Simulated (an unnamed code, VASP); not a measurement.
# Ti3S2N2 in two plane-wave programs

Aim: how closely do two programs agree when they are given the same cell, functional and k mesh? The structure shown is the start of the unnamed-code relaxation below; VASP solves that cell, so the two are compared at the walk's first step.

Program: the unnamed code. Level of theory: plane waves, with VASP 6.6.1 beside it; PBEsol. Results are calculated unless marked as measured.

## Step 1: Starting point

The cell holds 7 atoms: 2 S, 3 Ti and 2 N. Its edges and angles: a = 3.050 Å, b = 3.050 Å, c = 22.800 Å, α = 90.0°, β = 90.0°, γ = 120.0°. It derives from Ti3N2. Kind MXene sheet; termination S; lattice typed, then relaxed in the plane. Vacuum lies along c.

## Step 2: unnamed code: relaxation, PBEsol

The unnamed code runs on its default PAW (the set named soft_2) files.

The two programs are compared at the cell with which this relaxation starts, whose forces are those of its first step.

Input file input.yaml:

```yaml
crystal:
  lattice:
    - [3.05, 0.0, 0.0]
    - [-1.525, 2.6413774815, 0.0]
    - [0.0, 0.0, 22.8]
  atoms:
    - { symbol: S, position: [0.666666667, 0.333333333, 0.671052632] }
    - { symbol: Ti, position: [0.333333333, 0.666666667, 0.605263158], spin: -0.6 }
    - { symbol: "N", position: [0.0, 0.0, 0.552631579] }
    - { symbol: Ti, position: [0.666666667, 0.333333333, 0.5], spin: -0.6 }
    - { symbol: "N", position: [0.333333333, 0.666666667, 0.447368421] }
    - { symbol: Ti, position: [0.0, 0.0, 0.394736842], spin: -0.6 }
    - { symbol: S, position: [0.666666667, 0.333333333, 0.328947368] }
magnetization:
  spin_polarized: true
kpoints:
  mp_grid: { grid: [12, 12, 1] }
scf:
  occupations: { method: fermi_dirac, width: 0.05 }
  n_extra_bands: 8
hamiltonian:
  xc: pbesol
  pseudopotentials: { kind: paw }
output:
  forces: true
  write_potential: true
  volumetric_format: []
relax:
  f_tol: 0.03
  max_steps: 45
  cell: { fix: [c, alpha, beta] }
```

Run with:

```sh
$ dft run input.yaml --threads 8 --pin off --max-ram 12288MiB --backend cpu --events-out ev --progress --plain --runs-dir out
```

Numbers of over 12 decimals in the logs are rounded to 6 here.

Output:

```text
scf.n_extra_bands = 8 over 29 filled bands (N_el = 58.0): the run solves 37 bands
Engine: dft, aarch64-unknown-linux-gnu
Pseudopotentials: kind: paw
Pseudopotential: S, paw, valence charge 6, recommended cutoff 420 eV (normal), S.paw
Pseudopotential: Ti, paw, valence charge 12, recommended cutoff 420 eV (normal), Ti.paw
Pseudopotential: N, paw, valence charge 5, recommended cutoff 420 eV (normal), N.paw
Functional definition: PBEsol
  exchange = pbesol_x
  correlation = pbesol_c
Crystal: 7 atoms, lattice volume = 183.681 Å³
Basis set: ecut = 420 eV, 3545 PW (Γ), exchange–correlation on 48×48×320 points (8 copies of the dense FFT grid, shifted against one another)
Bands: 37, of which v1, the nominal top of the filled ones, is band 29 counted from 1 (28 counted from 0)
Symmetry: 12 space group operations
Space group: P-3m1 (ITA 164), of the structure as read, at distance tolerance 5.7e-5 Å
Magnetic group: BNS 164.85 (UNI 1315), of the structure as read, at distance tolerance 5.7e-5 Å
k-points: 19 of 144
Non-local potential: S, projectors of the file, l = 0: 2, l = 1: 2, l = 2: 2
Non-local potential: Ti, projectors of the file, l = 0: 3, l = 1: 2, l = 2: 3, l = 3: 1
Non-local potential: N, projectors of the file, l = 0: 2, l = 1: 2, l = 2: 1
PAW form: soft (Blöchl's): semilocal exchange-correlation on the pseudo side does not see the compensation charge
PAW frozen core: S, regenerated for the run's functional, and the local potential with it (the file was generated under x = pbe(κ = 0.804, μ = 0.219515), c = pbe(β = 0.066725))
PAW frozen core: Ti, regenerated for the run's functional, and the local potential with it (the file was generated under x = pbe(κ = 0.804, μ = 0.219515), c = pbe(β = 0.066725))
PAW frozen core: N, regenerated for the run's functional, and the local potential with it (the file was generated under x = pbe(κ = 0.804, μ = 0.219515), c = pbe(β = 0.066725))
PAW one-centre angular grid: S, 110 points (default); XC on 64 Gauss nodes
PAW one-centre angular grid: Ti, 590 points (default); XC on 64 Gauss nodes
PAW one-centre angular grid: N, 110 points (default); XC on 64 Gauss nodes
Initial density: superposition of atomic densities (neutral atoms: chi_scale 0, normalization atom)
Starting moments: Σ|m| = 1.8 μB on 3 of 7 sites
Initial wavefunctions: pseudopotential atomic-orbital guess
Functional: x = pbesol(κ = 0.804, μ = 0.123457), c = pbesol(β = 0.046)
SCF iter   1: F=—  HF=-9966.109264 eV  |F-HF|=—  |Δ(HF+E_count)|=         —  Δρ=5.24e-2 (↑4.22e-2 ↓5.24e-2)  dr2=2.30e1  dr2_m=2.55e-1  M=-0.543 μB ∫|m|=0.747 μB  β_m=0.30  ethr=3.10e-3  ⟨swp⟩=8.8  Hψ=7312  notcnv=0
Mixer restart at iter 1: flushing history
preconditioner: auto → LDOS  [metal: Δε(μ)=0.065 eV  Ē_g=9.566 eV  σ=0.050 eV  W_gap=0.30  n_scr=16 (ndim 8)  ℏωp=16.0 eV  f_vac=0.511  D(μ)=1.61/eV (n_scr^D=8)]
spin=Collinear: LDOS preconditioning applied to the charge; magnetization (m = ρ↑ − ρ↓) channel mixes plain (no charge-response kernel on spin).
SCF iter   2: F=—  HF=-9960.613547 eV  |F-HF|=—  |Δ(HF+E_count)|=    5.50e0  Δρ=2.44e-2 (↑1.69e-2 ↓2.44e-2)  dr2=3.90e0  dr2_m=1.27e-1  M=-0.511 μB ∫|m|=0.703 μB  β_m=0.40  ethr=3.10e-3  ⟨swp⟩=4.8  Hψ=3960  notcnv=0  defer=67
SCF iter   3: F=—  HF=-9959.504868 eV  |F-HF|=—  |Δ(HF+E_count)|=    1.11e0  Δρ=8.51e-3 (↑6.94e-3 ↓8.51e-3)  dr2=1.72e-1  dr2_m=4.17e-2  M=-0.365 μB ∫|m|=0.540 μB  β_m=0.62  ethr=3.10e-3  ⟨swp⟩=3.1  Hψ=2569  notcnv=0  defer=63
SCF iter   4: F=—  HF=-9959.699437 eV  |F-HF|=—  |Δ(HF+E_count)|=         —  Δρ=5.19e-3 (↑2.99e-3 ↓5.19e-3)  dr2=4.71e-2  dr2_m=2.30e-2  M=-0.045 μB ∫|m|=0.150 μB  β_m=0.62  ethr=2.96e-4  ⟨swp⟩=2.8  Hψ=2432  notcnv=0  defer=63
SCF iter   5: F=—  HF=-9959.685305 eV  |F-HF|=—  |Δ(HF+E_count)|=   1.41e-2  Δρ=1.52e-3 (↑1.52e-3 ↓1.16e-3)  dr2=5.08e-3  dr2_m=2.79e-3  M=-0.016 μB ∫|m|=0.071 μB  β_m=0.72  ethr=8.11e-5  ⟨swp⟩=2.3  Hψ=2497  notcnv=0  defer=63
SCF iter   6: F=—  HF=-9959.686070 eV  |F-HF|=—  |Δ(HF+E_count)|=   7.65e-4  Δρ=6.13e-4 (↑5.33e-4 ↓6.13e-4)  dr2=5.13e-4  dr2_m=5.06e-4  M=-0.007 μB ∫|m|=0.037 μB  β_m=0.84  ethr=8.76e-6  ⟨swp⟩=2.8  Hψ=2229  notcnv=0  defer=63
SCF iter   7: F=—  HF=-9959.686312 eV  |F-HF|=—  |Δ(HF+E_count)|=   2.42e-4  Δρ=1.98e-4 (↑1.98e-4 ↓1.07e-4)  dr2=1.18e-4  dr2_m=3.01e-5  M=-0.001 μB ∫|m|=0.011 μB  β_m=0.82  ethr=8.85e-7  ⟨swp⟩=2.6  Hψ=2611  notcnv=0  defer=63
SCF iter   8: F=—  HF=-9959.686337 eV  |F-HF|=—  |Δ(HF+E_count)|=   2.51e-5  Δρ=7.59e-5 (↑5.35e-5 ↓7.59e-5)  dr2=3.71e-5  dr2_m=3.67e-6  M=-0.000 μB ∫|m|=0.004 μB  β_m=0.77  ethr=2.03e-7  ⟨swp⟩=2.7  Hψ=2510  notcnv=0  defer=63
SCF iter   9: F=—  HF=-9959.686338 eV  |F-HF|=—  |Δ(HF+E_count)|=   1.22e-6  Δρ=3.10e-5 (↑1.25e-5 ↓3.10e-5)  dr2=5.46e-6  dr2_m=5.52e-7  M=-0.000 μB ∫|m|=0.001 μB  β_m=0.71  ethr=6.40e-8  ⟨swp⟩=2.3  Hψ=2155  notcnv=0  defer=63
[...]
SCF iter   3: F=—  HF=-9959.834855 eV  |F-HF|=—  |Δ(HF+E_count)|=   1.30e-4  Δρ=1.03e-5 (↑1.03e-5 ↓1.03e-5)  dr2=5.10e-8  dr2_m=3.60e-12  M=0.000 μB ∫|m|=0.000 μB  β_m=0.73  ethr=6.27e-10  ⟨swp⟩=2.4  Hψ=2046  notcnv=0
SCF iter   4: F=—  HF=-9959.834903 eV  |F-HF|=—  |Δ(HF+E_count)|=   4.78e-5  Δρ=4.63e-7 (↑4.46e-7 ↓4.63e-7)  dr2=1.67e-9  dr2_m=4.09e-13  M=0.000 μB ∫|m|=0.000 μB  β_m=0.67  ethr=8.79e-11  ⟨swp⟩=3.1  Hψ=2431  notcnv=0
SCF iter   5: F=—  HF=-9959.834924 eV  |F-HF|=—  |Δ(HF+E_count)|=   2.06e-5  Δρ=1.32e-7 (↑1.24e-7 ↓1.32e-7)  dr2=3.00e-10  dr2_m=1.78e-13  M=0.000 μB ∫|m|=0.000 μB  β_m=0.74  ethr=2.88e-12  ⟨swp⟩=4.3  Hψ=3449  notcnv=0
SCF iter   6: F=-9959.834924 eV  HF=-9959.834924 eV  |F-HF|=2.18e-10  |Δ(HF+E_count)|=   8.02e-9  Δρ=4.64e-8 (↑4.64e-8 ↓4.31e-8)  dr2=1.73e-11  dr2_m=4.13e-14  M=0.000 μB ∫|m|=0.000 μB  ethr=1.00e-12  ⟨swp⟩=8.1  Hψ=8601  notcnv=0
the starting moments were not kept: the SCF closed with an absolute magnetisation of 5.1e-7 μB, where they sum to 1.8 μB in size (3 sites). That is at most 0.1 of that sum. Measured as dr2_m measures the in/out step, that magnetisation stands 2.1e-14 eV from none, at or under the dr2_threshold of 7.0e-11 eV: it is no larger than a step whose dr2_m would equal this threshold.
SCF 6 converged in 6 iterations: F = -9959.834924 eV  dr2 = 1.73e-11
relax step   6: F+E_penalty+E_count = -9959.83492365 eV  Δ(F+E_penalty+E_count) = -3.693e-3 eV  max|allowed force component| = 1.081e-2 eV/Å  Δτ_max = 0.0000 Å  P = -0.001 GPa  Ω = 188.501 Å³  fix = [c, alpha, beta]  reactions: c -0.019 GPa  stress off target by 7.94e-3 GPa on what of the cell is left free  SCF on the basis re-selected at this cell (its energy is not comparable with the rows above)  (6 SCF iters)
basis re-selected at this cell: Δ(F+E_penalty+E_count) = -3.693e-3 eV, ΔP = +0.029 GPa vs the last step (what re-selecting the basis moved, of the pressure what is left beyond the Pulay correction that the steps carried, after the strain that the cell walked since its last selection, with what the two solves' SCF thresholds leave and, on support functions, any second-order correction that the steps lacked; it is no m [...]
WARN: The input density's exchange-correlation potential varies sharply where the density is thin. Do not read a vacuum level from v_tot or v_xc, or from such a field of the output density. On a cell that repeats whose density bears no net charge and no dipole along the vacuum's axis use v_es (v_loc + v_h of the components); under efield.dipole_correction with no amplitude use v_es + v_field, which holds any external [...]
SCF converged after 6 iterations
Magnetization: 0.0000 μB (29.0000 up, 29.0000 down)
Absolute magnetization: 0.0000 μB (∫|ρ↑−ρ↓|, with the PAW one-centre terms)
Spin contamination: 0.0000 ħ² per cell (⟨S²⟩ above its minimum at these occupations)
Per-site moments (μB) at R_I (Å): [(-3.862998012958744e-8, 0.980935), (6.35486902929407e-8, 0.868872), (-5.190128078058401e-8, 0.868872), (5.898341746849583e-8, 0.887437), (-5.1901280745708655e-8, 0.868872), (6.354869033391104e-8, 0.868872), (-3.862997997049091e-8, 0.980935)]
Free energy (F): -9959.834924 eV
Harris-Foulkes:  -9959.834924 eV  (|F-HF|=2.18e-10)
Internal energy: -9959.813635 eV  (E = F + TS)
E sigma→0 (E₀):  -9959.824279 eV
Entropy (-TS):   -0.021289 eV (-3.041 meV/atom)
Fermi energy:    2.955070 eV
--- Per-component energies (eV) ---
  E_band       = -987.101362
  E_kinetic    = 1300.381950
  E_local      = -58979.733760  (includes V_loc(G=0)·N_el)
  E_nonlocal   = 170.617326
  E_hartree    = 28888.889348
  E_xc         = -608.044792
  E_vxc        = -700.182069  (∫ρ·V_xc dr)
  E_paw        = -4478.321067  (= ΣΔE_a)
  E_vpaw       = -555.964254  (= ΣTr[D̂ρ^β])
  E_aug_tail   = 0.000477  (compensation charges beyond the density's cutoff)
  E_ewald      = 23745.798634
  E_core_change = 0.598249  (= ΣΔE_core)
  E_smearing   = -0.021289  (= −TS)
  E_closure    = 0.000000  (closes the sum)
  Σ components = -9959.834924   (vs F -9959.834924, Δ=0.00e0)
--- Forces (eV/Å), atoms counted from 1 ---
  atom   1  S      0.00000000     0.00000000     0.00528287
  atom   2  Ti    -0.00000000    -0.00000000    -0.00803402
  atom   3  N      0.00000000    -0.00000000    -0.01081491
  atom   4  Ti     0.00000000    -0.00000000     0.00000000
  atom   5  N      0.00000000     0.00000000     0.01081491
  atom   6  Ti     0.00000000     0.00000000     0.00803402
  atom   7  S     -0.00000000    -0.00000000    -0.00528287
  max |Σ_I F_I| component: 2.78e-17 eV/Å
--- Stress (GPa, compression-positive) ---
        0.007938       0.000000       0.000000
        0.000000       0.007938      -0.000000
        0.000000      -0.000000      -0.018940
  P = ⅓ Tr σ = -0.0010 GPa (-0.010 kbar)
--- Band table (eV; the first three rows and the last of 38) ---
  k-point 0 ↑: bands = [... 25 lower, 2.1510, 2.7021, 2.7021, 3.0462, 3.0932, 3.0932, 3.6798, 3.6798, ... 4 higher]
  k-point 1 ↑: bands = [... 25 lower, 2.1347, 2.1371, 2.3250, 2.7776, 3.2898, 3.3981, 3.6817, 3.9054, ... 4 higher]
  k-point 2 ↑: bands = [... 25 lower, 1.5111, 1.9060, 2.0877, 2.2422, 3.3618, 3.5464, 3.7446, 4.5309, ... 4 higher]
  k-point 18 ↓: bands = [... 25 lower, -0.7740, 0.1524, 0.1790, 3.6635, 3.7096, 3.7096, 4.6273, 4.7795, ... 4 higher]
--- Relaxed structure (5 steps of the walk, 5 accepted, 1 SCFs on fresh bases) ---
  F+E_penalty+E_count = -9959.83492365 eV   max|allowed force component| = 1.081e-2 eV/Å   (the final SCF, on the basis selected at the relaxed cell)
  cell:  # Å, volume = 188.5010 Å³
    - [3.089755, 0, 0]
    - [-1.544878, 2.675807, 0]
    - [0, 0, 22.8]
  atoms:
    - { symbol: S, position: [0.666667, 0.333333, 0.670840] }
    - { symbol: Ti, position: [0.333333, 0.666667, 0.601870] }
    - { symbol: N, position: [1.2146336069562441e-17, -2.907726968487035e-17, 0.552744] }
    - { symbol: Ti, position: [0.666667, 0.333333, 0.500000] }
    - { symbol: N, position: [0.333333, 0.666667, 0.447256] }
    - { symbol: Ti, position: [1.3961655387797535e-17, -2.9077269684870345e-17, 0.398130] }
    - { symbol: S, position: [0.666667, 0.333333, 0.329160] }
```

Elapsed: 37 s, on 8 threads of Arm Neoverse N1, shared host; peak memory 0.92 GiB.

[end of part 1 of 2]

[Lines on the potential files, build, host, timing and source positions are cut from VASP's logs without a mark.]

[Logs are printed without paths, hosts, clocks, repeated set-up lines and the standing remarks that a program may print on its own settings, such as how far it seeks lower states.]

[Hosts, paths, dates, database ids (printed as entryN), source tags and the programs' standing remarks are cut or masked in the printed files.]

[VASP runs that did not converge can be left out without a line of their own.]
